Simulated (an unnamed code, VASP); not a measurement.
# Cross-check of MoS2 between VASP and the unnamed code

Aim: how closely do two programs agree when they are given the same cell, functional and k mesh? The cell is taken from a series of runs on this material, whose earlier steps may have relaxed, scaled, displaced or heated it; both programs get it as it stands.

Program: the unnamed code. Level of theory: plane waves, with VASP 6.6.1 beside it; HSE06. Results are calculated unless marked as measured.

### Step 1. The starting structure

The cell holds 6 atoms: 2 Mo and 4 S. Its edges and angles: a = 3.152 Å, b = 3.152 Å, c = 41.600 Å, α = 90.0°, β = 90.0°, γ = 120.0°. Vacuum lies along c.

### Step 2. VASP: single point, HSE06

A single point takes one fixed geometry, so differences don't come from the geometry; what else differs is listed under the comparison.

Lines of VASP's logs that name or quote its potential files are left out.

The run reads the wave functions of an earlier VASP run, which isn't shown here.

INCAR reads:

```
SYSTEM = MoS2
PREC = Accurate
ENCUT = 400
EDIFF = 1E-06
NELM = 100
ISMEAR = 0
SIGMA = 0.01
LREAL = .FALSE.
ALGO = Normal
LHFCALC = .TRUE.
AEXX = 0.25
GGA = PE
HFSCREEN = 0.208
LASPH = .TRUE.
NBANDS = 32
PRECFOCK = Fast
LORBIT = 11
LWAVE = .FALSE.
LCHARG = .FALSE.
KPAR = 8
NCORE = 2
ISIF = 2
LDIPOL = .TRUE.
IDIPOL = 3
DIPOL = 0.5 0.5 0.5
LVHAR = .TRUE.
```

POSCAR reads:

```
MoS2
1.0
    3.1517644627      0.0000000000      0.0000000000
   -1.5758822313      2.7295080914      0.0000000000
    0.0000000000      0.0000000000     41.6000000000
Mo S
2 4
Direct
    0.3333333333      0.6666666667      0.4271354801
    0.6666666667      0.3333333333      0.5728645199
    0.6666666667      0.3333333333      0.4647836221
    0.6666666667      0.3333333333      0.3894521398
    0.3333333333      0.6666666667      0.6105478602
    0.3333333333      0.6666666667      0.5352163779
```

KPOINTS reads:

```
Automatic mesh
0
Gamma
9 9 1
0 0 0
```

PAW data sets: Mo_sv and S (PBE family, release 64).

Command:

```bash
> mpirun -np 16 vasp_std
```

Numbers of over 12 decimals in the logs are rounded to 6 here.

Output:

```text
[banner, memory and clock lines left out]
running   16 mpi-ranks, on    1 nodes
 distrk:  each k-point on    2 cores,    8 groups
 distr:  one band on    2 cores,    1 groups

 POSCAR found type information on POSCAR MoS
 POSCAR found :  2 types and       6 ions
 LDA part: xc-table for (Slater+PW92), standard interpolation
 found WAVECAR, reading the header
 POSCAR, INCAR and KPOINTS ok, starting setup
 FFT: planning ... GRIDC
 FFT: planning ... GRID_SOFT
 FFT: planning ... GRID
 reading WAVECAR
 the WAVECAR file was read successfully
 initial charge from wavefunction
 entering main loop
       N       E                     dE             d eps       ncg     rms          rms(c)
DAV:   1    -0.523185198207E+02   -0.52319E+02   -0.12268E+00   800   0.667E+00    0.372E+00
DAV:   2    -0.522779410494E+02    0.40579E-01   -0.16927E-01   784   0.323E+00    0.210E+00
DAV:   3    -0.522836335152E+02   -0.56925E-02   -0.28878E-02   832   0.940E-01    0.936E-01
DAV:   4    -0.522802767858E+02    0.33567E-02   -0.73649E-03   816   0.544E-01    0.450E-01
DAV:   5    -0.522807000016E+02   -0.42322E-03   -0.26692E-03   880   0.222E-01    0.259E-01
DAV:   6    -0.522805440936E+02    0.15591E-03   -0.53036E-04   824   0.164E-01    0.161E-01
DAV:   7    -0.522805792238E+02   -0.35130E-04   -0.89969E-05   920   0.463E-02    0.787E-02
DAV:   8    -0.522805785110E+02    0.71277E-06   -0.30684E-05   872   0.399E-02    0.370E-02
DAV:   9    -0.522805861102E+02   -0.75992E-05   -0.61663E-06   832   0.117E-02    0.212E-02
DAV:  10    -0.522805902788E+02   -0.41686E-05   -0.17456E-06   632   0.881E-03    0.133E-02
DAV:  11    -0.522805946767E+02   -0.43980E-05   -0.54367E-07   576   0.447E-03    0.733E-03
DAV:  12    -0.522805975947E+02   -0.29180E-05   -0.23619E-07   552   0.304E-03    0.398E-03
DAV:  13    -0.522806003112E+02   -0.27164E-05   -0.12626E-07   528   0.163E-03    0.238E-03
DAV:  14    -0.522806021096E+02   -0.17985E-05   -0.77852E-08   512   0.104E-03    0.162E-03
DAV:  15    -0.522806039116E+02   -0.18019E-05   -0.64675E-08   512   0.842E-04    0.119E-03
DAV:  16    -0.522806051850E+02   -0.12735E-05   -0.51204E-08   480   0.667E-04    0.956E-04
DAV:  17    -0.522806062456E+02   -0.10606E-05   -0.37948E-08   480   0.567E-04    0.825E-04
DAV:  18    -0.522806073319E+02   -0.10863E-05   -0.40353E-08   464   0.510E-04    0.749E-04
DAV:  19    -0.522806080124E+02   -0.68055E-06   -0.25639E-08   456   0.425E-04
   1 F= -.52280608E+02 E0= -.52280608E+02  d E =-.137303-144
```

Parts of OUTCAR (step 2):

```text
ion  position               nearest neighbor table
   1  0.333  0.667  0.427-   3 2.40   3 2.40   3 2.40   4 2.40   4 2.40   4 2.40
   2  0.667  0.333  0.573-   6 2.40   6 2.40   6 2.40   5 2.40   5 2.40   5 2.40
   3  0.667  0.333  0.465-   1 2.40   1 2.40   1 2.40
   4  0.667  0.333  0.389-   1 2.40   1 2.40   1 2.40
   5  0.333  0.667  0.611-   2 2.40   2 2.40   2 2.40
   6  0.333  0.667  0.535-   2 2.40   2 2.40   2 2.40

  LATTYP: Found a hexagonal cell.
 ALAT       =     3.1517644627
 C/A-ratio  =    13.1989558523

 Subroutine GETGRP returns: Found 12 space group operations
 (whereof 12 operations were pure point group operations)

The static configuration has the point symmetry D_3d.

 Found     12 irreducible k-points:

   k-points           NKPTS =     12   k-points in BZ     NKDIM =     81   number of bands    NBANDS=     32

   dimension x,y,z NGX =    24 NGY =   24 NGZ =  280
   dimension x,y,z NGXF=    48 NGYF=   48 NGZF=  560

   ENCUT  =  400.0 eV  29.40 Ry    5.42 a.u.   5.14  5.14 67.84*2*pi/ulx,y,z

   NELECT =      52.0000    total number of electrons

 k-points in reciprocal lattice and weights: Automatic mesh
   0.00000000  0.00000000  0.00000000       0.012
   0.11111111 -0.00000000  0.00000000       0.074
   0.22222222 -0.00000000  0.00000000       0.074
   0.33333333  0.00000000  0.00000000       0.074
   0.44444444 -0.00000000  0.00000000       0.074
   0.11111111  0.11111111  0.00000000       0.074
   0.22222222  0.11111111  0.00000000       0.148
   0.33333333  0.11111111  0.00000000       0.148
   0.44444444  0.11111111  0.00000000       0.074
   0.22222222  0.22222222  0.00000000       0.074
   0.33333333  0.22222222  0.00000000       0.148
   0.33333333  0.33333333  0.00000000       0.025

  exchange ACFDT corr.  =         0.00000000  see jH, gK, PRB 81, 115126

 dipolmoment           0.000000      0.000000     -0.000000 electrons x Angstroem

 average (electrostatic) potential at core
       1 -78.4895       2 -78.4896       3 -89.8973       4 -89.8804       5 -89.8804
       6 -89.8973

 E-fermi :  -1.8468

 k-point     1 :       0.0000    0.0000    0.0000
  band No.  band energies     occupation
    ...
     22      -4.1157      2.00000
     23      -4.1157      2.00000
     24      -4.0627      2.00000
     25      -2.8411      2.00000
     26      -2.0268      2.00000
     27       1.0560      0.00000
     28       1.0560      0.00000
     29       1.0849      0.00000
     30       1.0850      0.00000
     31       1.2496      0.00000
    ...

 k-point     2 :       0.1111   -0.0000    0.0000
  band No.  band energies     occupation
    ...
     22      -4.4362      2.00000
     23      -3.9902      2.00000
     24      -3.5811      2.00000
     25      -2.8960      2.00000
     26      -2.3361      2.00000
     27       0.7938      0.00000
     28       0.8593      0.00000
     29       0.8796      0.00000
     30       0.9896      0.00000
     31       1.0027      0.00000
    ...

 k-point     3 :       0.2222   -0.0000    0.0000
  band No.  band energies     occupation
    ...
     22      -4.6754      2.00000
     23      -4.2172      2.00000
     24      -3.8146      2.00000
     25      -3.2800      2.00000
     26      -3.1836      2.00000
     27       0.1723      0.00000
     28       0.5652      0.00000
     29       0.5652      0.00000
     30       0.7175      0.00000
     31       1.0259      0.00000
    ...

  Total       -1.0773813     -1.0773813     -2.1684044     -0.0000000      0.0000000      0.0000000
  in kB       -4.8233472     -4.8233472     -9.7077681     -0.0000000      0.0000000      0.0000000
  external PRESSURE =      -6.4514875 kB  Pullay stress =       0.0000000 kB

  energy-cutoff  :      400.00
  volume of cell :      357.88
      direct lattice vectors                 reciprocal lattice vectors
     3.151764463  0.000000000  0.000000000     0.317282593  0.183183190  0.000000000
    -1.575882231  2.729508091  0.000000000     0.000000000  0.366366381  0.000000000
     0.000000000  0.000000000 41.600000000     0.000000000  0.000000000  0.024038462

 POSITION                                       TOTAL-FORCE (eV/Angst)
 -----------------------------------------------------------------------------------
     -0.00000      1.81967     17.76884         0.000000      0.000000     -0.079264
      1.57588      0.90984     23.83116        -0.000000     -0.000000      0.079264
      1.57588      0.90984     19.33500        -0.000000      0.000000     -0.583326
      1.57588      0.90984     16.20121         0.000000     -0.000000      0.448193
     -0.00000      1.81967     25.39879        -0.000000      0.000000     -0.448193
     -0.00000      1.81967     22.26500         0.000000     -0.000000      0.583326
 -----------------------------------------------------------------------------------
    total drift:                                0.000000      0.000000      0.000000

  FREE ENERGIE OF THE ION-ELECTRON SYSTEM (eV)
  ---------------------------------------------------
  free  energy   TOTEN  =       -52.2806080124 eV

  energy  without entropy=      -52.2806080124  energy(sigma->0) =      -52.28060801

 vacuum level on the upper side and lower side of the slab         3.808         3.808

 total charge
# of ion       s       p       d       tot
------------------------------------------
    1        2.294   6.236   3.900  12.431
    2        2.294   6.236   3.900  12.431
    3        1.360   2.350   0.000   3.710
    4        1.359   2.350   0.000   3.709
    5        1.359   2.350   0.000   3.709
    6        1.360   2.350   0.000   3.710
--------------------------------------------------
tot         10.027  21.872   7.801  39.699

[... 3 further parts left out ...]
```

This run has no spin polarisation, so a moment on Mo, if there is one, isn't seen.

(Continued in part 2 of 2.)

[Lines on the potential files, build, host, timing and source positions are cut from VASP's logs without a mark.]

[Logs are printed without paths, hosts, clocks, repeated set-up lines and the standing remarks that a program may print on its own settings, such as how far it seeks lower states.]

[Hosts, paths, dates, database ids (printed as entryN), source tags and the programs' standing remarks are cut or masked in the printed files.]

[VASP runs that did not converge can be left out without a line of their own.]
